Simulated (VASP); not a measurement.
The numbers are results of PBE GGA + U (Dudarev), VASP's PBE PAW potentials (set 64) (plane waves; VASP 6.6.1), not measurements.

A VASP calculation is set up with these files.

File POSCAR:
```
MnAs
1.0
  1.8104810000  -3.2532210000   0.0000000000
  1.8104810000   3.2532210000   0.0000000000
  0.0000000000   0.0000000000   5.6994760000
Mn As
2 2
direct
  0.0000000000   0.0000000000   0.5000000000
  0.0000000000   0.0000000000   0.0000000000
  0.3333330000   0.6666670000   0.2500000000
  0.6925820000   0.3592480000   0.7500000000
```

INCAR:
```
! general
SYSTEM     =  MnAs
PREC       =  Accurate
ENCUT      =  400
LREAL      =  .False.
LASPH      =  .True.

! electronic loop
EDIFF      =  1E-6   ! SCF stop (eV)
NELM       =  100   ! most electronic steps
ALGO       =  Normal
LMAXMIX    =  4   ! l cut-off of mixed one-centre charges

! smearing
ISMEAR     =  1
SIGMA      =  0.1   ! width (eV)

! functional
GGA        =  PE   ! PBE

! spin
ISPIN      =  2   ! spin-polarised
MAGMOM     =  3.6 3.6 0.0 0.0

! DFT+U
LDAU       =  .True.
LDAUTYPE   =  2   ! Dudarev
LDAUL      =  2 -1
LDAUU      =  1.0 0
LDAUJ      =  0 0
LDAUPRINT  =  1

! ions
ISIF       =  2

! output
LWAVE      =  .False.
LCHARG     =  .False.
LORBIT     =  10
```

**KPOINTS**
```
Automatic
0
Gamma
9 9 5
0 0 0
```

POTCAR, in this order: Mn_pv As (PBE.64 set). Program: vasp_std.

The resulting files:

File OSZICAR:
```
       N       E                     dE             d eps       ncg     rms          rms(c)
DAV:   1     0.294659743606E+03    0.29466E+03   -0.17389E+04 14320   0.123E+03
DAV:   2    -0.113420153599E+02   -0.30600E+03   -0.29374E+03 12960   0.368E+02
DAV:   3    -0.286077138804E+02   -0.17266E+02   -0.16783E+02 14738   0.939E+01
DAV:   4    -0.289779796892E+02   -0.37027E+00   -0.36882E+00 14108   0.131E+01
DAV:   5    -0.289826635524E+02   -0.46839E-02   -0.46822E-02 14448   0.173E+00    0.169E+01
DAV:   6    -0.293632497019E+02   -0.38059E+00   -0.33610E+01 13492   0.601E+01    0.200E+01
DAV:   7    -0.266492231654E+02    0.27140E+01   -0.11897E+01 13276   0.394E+01    0.617E+00
DAV:   8    -0.267916656203E+02   -0.14244E+00   -0.77919E-01 13646   0.506E+00    0.370E+00
DAV:   9    -0.267792711751E+02    0.12394E-01   -0.24040E-01 14338   0.435E+00    0.189E+00
DAV:  10    -0.267944521318E+02   -0.15181E-01   -0.42605E-02 13740   0.161E+00    0.107E+00
DAV:  11    -0.268016859155E+02   -0.72338E-02   -0.16669E-02 14772   0.121E+00    0.208E-01
DAV:  12    -0.268019356294E+02   -0.24971E-03   -0.14646E-03 13414   0.253E-01    0.781E-02
DAV:  13    -0.268019654880E+02   -0.29859E-04   -0.11656E-04 13604   0.625E-02    0.386E-02
DAV:  14    -0.268019743223E+02   -0.88343E-05   -0.16288E-05 13910   0.362E-02    0.168E-02
DAV:  15    -0.268019739309E+02    0.39138E-06   -0.31859E-06 11390   0.141E-02
   1 F= -.26801974E+02 E0= -.26801729E+02  d E =-.733806E-03  mag=     6.9416
```

File OUTCAR:
```
------------------------ aborting loop because EDIFF is reached ----------------------------------------
  FORCE on cell =-STRESS in cart. coord.  units (eV):
  Direction    XX          YY          ZZ          XY          YZ          ZX
  --------------------------------------------------------------------------------------
  Total        1.9607429      0.7958424      0.6016473      0.5242837      0.0000000      0.0000000
  in kB       46.7906175     18.9917594     14.3575409     12.5113594      0.0000000      0.0000000
  external PRESSURE =      26.7133059 kB  Pullay stress =       0.0000000 kB
  volume of cell :       67.14
      direct lattice vectors                 reciprocal lattice vectors
     1.810481000 -3.253221000  0.000000000     0.276169703 -0.153693831  0.000000000
     1.810481000  3.253221000  0.000000000     0.276169703  0.153693831  0.000000000
     0.000000000  0.000000000  5.699476000     0.000000000  0.000000000  0.175454726
 POSITION                                       TOTAL-FORCE (eV/Angst)
 -----------------------------------------------------------------------------------
      0.00000      0.00000      2.84974         0.343975      0.032435     -0.041292
      0.00000      0.00000      0.00000         0.343975      0.032435      0.041292
      1.81048      1.08441      1.42487         0.031728      0.174044      0.000000
      1.90432     -1.08441      4.27461        -0.719678     -0.238914      0.000000
 -----------------------------------------------------------------------------------
    total drift:                                0.000143      0.000006      0.000000
  FREE ENERGIE OF THE ION-ELECTRON SYSTEM (eV)
  ---------------------------------------------------
  free  energy   TOTEN  =       -26.8019739309 eV

  energy  without entropy=      -26.8012401246  energy(sigma->0) =      -26.80172933

 total charge

# of ion       s       p       d       tot
------------------------------------------
    1        0.286   6.254   5.033  11.573
    2        0.286   6.254   5.033  11.573
    3        1.233   1.536   0.047   2.817
    4        1.234   1.538   0.048   2.819
--------------------------------------------------
tot          3.038  15.582  10.161  28.781

 magnetization (x)

# of ion       s       p       d       tot
------------------------------------------
    1        0.039   0.030   3.472   3.541
    2        0.039   0.030   3.472   3.541
    3        0.016  -0.162   0.009  -0.138
    4        0.016  -0.163   0.009  -0.138
--------------------------------------------------
tot          0.109  -0.266   6.963   6.806
```
(Selected blocks of OUTCAR.)

File OUTCAR:
```
 val. band max:        7.0235492730   @ k =  -0.1111   0.1111   0.2000

 cond. band min:       7.0304227492   @ k =  -0.2222   0.1111   0.4000


 Fermi energy:         7.0274229607

 spin component 1

 k-point     1 :       0.0000    0.0000    0.0000
  band No.  band energies     occupation
      1     -43.2167      1.00000
      2     -43.2073      1.00000
      3     -43.1997      1.00000
      4     -43.1897      1.00000
      5     -43.0632      1.00000
      6     -42.9692      1.00000
      7      -6.2600      1.00000
      8      -3.6863      1.00000
      9       0.3374      1.00000
     10       2.3789      1.00000
     11       2.5188      1.00000
     12       2.9465      1.00000
     13       3.4452      1.00000
     14       3.5311      1.00000
     15       3.6710      1.00000
     16       3.7647      1.00000
     17       4.5484      1.00000
     18       4.5759      1.00000
     19       5.8837      1.00000
     20       7.4287     -0.00000
     21       7.8183     -0.00000
     22       8.4871     -0.00000
     23       9.5593      0.00000
     24       9.8409      0.00000
     25      10.8295      0.00000
     26      12.1101      0.00000

 k-point     2 :       0.1111    0.0000    0.0000
  band No.  band energies     occupation
      1     -43.2171      1.00000
      2     -43.2076      1.00000
      3     -43.2001      1.00000
      4     -43.1905      1.00000
      5     -43.0631      1.00000
      6     -42.9689      1.00000
      7      -6.1042      1.00000
      8      -3.6553      1.00000
      9       0.5216      1.00000
     10       2.4125      1.00000
     11       2.4951      1.00000
     12       2.9292      1.00000
     13       3.3819      1.00000
     14       3.4567      1.00000
     15       3.6146      1.00000
     16       3.7647      1.00000
     17       4.5103      1.00000
     18       4.5462      1.00000
     19       5.8593      1.00000
     20       6.8386      1.01128
...
```

The moments were started parallel, and other spin orders were not tried in this run.

The compound is MnAs in the NiAs type structure. The cell was not relaxed at this level, atoms are displaced from their ideal sites. The run is one of a series of settings (LDAU = .TRUE., LDAUJ = 0 0, LDAUL = 2 -1, LDAUTYPE = 2, LDAUU = 1.0 0 against the base run), some of them coarse on purpose.
